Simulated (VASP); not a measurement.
These are PBEsol GGA, VASP's PBE PAW potentials (set 64) (plane waves; VASP) values and carry that method's errors.

VASP ran on this input.

POSCAR:
```
Tm
1
   -2.9926249849     2.9926249849     1.6261522160
    2.9926249849    -2.9926249849     1.6261522160
    2.9926249849     2.9926249849    -1.6261522160
Tm
2
Direct
  0.7500000000   0.2500000000   0.5000000000
  0.0000000000   0.0000000000   0.0000000000
```

KPOINTS:
```
k-points along high-symmetry lines
11
Line-mode
Reciprocal
  0.000000   0.000000   0.000000 ! GAMMA
  0.000000   0.000000   0.500000 ! X

  0.000000   0.000000   0.500000 ! X
 -0.500000   0.500000   0.500000 ! M

 -0.500000   0.500000   0.500000 ! M
  0.000000   0.000000   0.000000 ! GAMMA

  0.000000   0.000000   0.000000 ! GAMMA
  0.324423   0.324423  -0.324423 ! Z

 -0.324423   0.675577   0.324423 ! Z_0
 -0.500000   0.500000   0.500000 ! M

  0.000000   0.000000   0.500000 ! X
  0.250000   0.250000   0.250000 ! P

  0.250000   0.250000   0.250000 ! P
  0.000000   0.500000   0.000000 ! N

  0.000000   0.500000   0.000000 ! N
  0.000000   0.000000   0.000000 ! GAMMA
```

### INCAR
```
SYSTEM  =  Tm
PREC  =  Accurate; ENCUT  =  400; LREAL  =  .FALSE.
LASPH  =  .TRUE.; ICHARG  =  11
EDIFF  =  1E-7; NELM  =  100; ALGO  =  Normal
LMAXMIX  =  6
ISMEAR  =  0; SIGMA  =  0.05
GGA  =  PS
LWAVE  =  .FALSE.; LCHARG  =  .FALSE.; LORBIT  =  11
```

POTCAR, in this order: Tm_3 (PBE.64 set). Program: vasp_std. Read from the step before: CHGCAR.

Output of the run:

**OSZICAR**
```
       N       E                     dE             d eps       ncg     rms          rms(c)
DAV:   1     0.547274349701E+02    0.54727E+02   -0.76672E+03  2368   0.109E+03
DAV:   2    -0.558950625333E+01   -0.60317E+02   -0.59010E+02  2418   0.348E+02
DAV:   3    -0.963092910949E+01   -0.40414E+01   -0.36977E+01  3828   0.558E+01
DAV:   4    -0.972921572733E+01   -0.98287E-01   -0.92583E-01  3699   0.716E+00
DAV:   5    -0.973066870962E+01   -0.14530E-02   -0.14517E-02  3371   0.745E-01
DAV:   6    -0.973070511777E+01   -0.36408E-04   -0.36404E-04  3759   0.122E-01
DAV:   7    -0.973070575944E+01   -0.64167E-06   -0.64136E-06  3428   0.129E-02
DAV:   8    -0.973070576763E+01   -0.81945E-08   -0.86369E-08  2770   0.165E-03
   1 F= -.97307058E+01 E0= -.97289578E+01  d E =-.349595E-02
```

File OUTCAR:
```
 val. band max:        2.8242773587   @ k =   0.0000   0.1500   0.0000

 cond. band min:       2.8353556581   @ k =  -0.4298   0.5702   0.4298



 k-point     1 :       0.0000    0.0000    0.0000
  band No.  band energies     occupation
      1     -22.9869      2.00000
      2     -22.9869      2.00000
      3     -22.2535      2.00000
      4     -22.2535      2.00000
      5     -22.2082      2.00000
      6     -22.1972      2.00000
      7      -2.7705      2.00000
      8       0.8353      2.00000
      9       2.6207      2.00000
     10       2.7055      1.99968
     11       3.8402      0.00000
     12       6.8652      0.00000
     13       6.8833      0.00000

 k-point     2 :       0.0000    0.0000    0.0500
  band No.  band energies     occupation
      1     -22.9834      2.00000
      2     -22.9831      2.00000
      3     -22.2662      2.00000
      4     -22.2591      2.00000
      5     -22.2001      2.00000
      6     -22.1968      2.00000
      7      -2.7381      2.00000
      8       0.8565      2.00000
      9       2.6011      2.00000
     10       2.7204      1.99849
     11       3.8204      0.00000
     12       6.8853      0.00000
     13       6.9122      0.00000

 k-point     3 :       0.0000    0.0000    0.1000
  band No.  band energies     occupation
      1     -22.9728      2.00000
      2     -22.9719      2.00000
      3     -22.2935      2.00000
      4     -22.2758      2.00000
      5     -22.1955      2.00000
      6     -22.1868      2.00000
      7      -2.6416      2.00000
      8       0.9170      2.00000
      9       2.5465      2.00000
     10       2.7655      1.94228
     11       3.7649      0.00000
     12       6.9341      0.00000
     13       7.0020      0.00000

 k-point     4 :       0.0000    0.0000    0.1500
  band No.  band energies     occupation
      1     -22.9552      2.00000
      2     -22.9533      2.00000
      3     -22.3278      2.00000
      4     -22.3028      2.00000
...
```

The 4f electrons are frozen in the core of the lanthanide potential, so 4f levels and their magnetism are missing. The result is a metal: bands cross the Fermi level, so the "val. band max" and "cond. band min" lines only give the states nearest to it on this path, not the edges of a gap. The density is held fixed in this step, so its total energy and stress have no physical meaning.

The structure was generated: Tm was put into the beta-Sn type (I4_1/amd), which need not be its known phase. It was relaxed first, which changed the volume by -8 %.
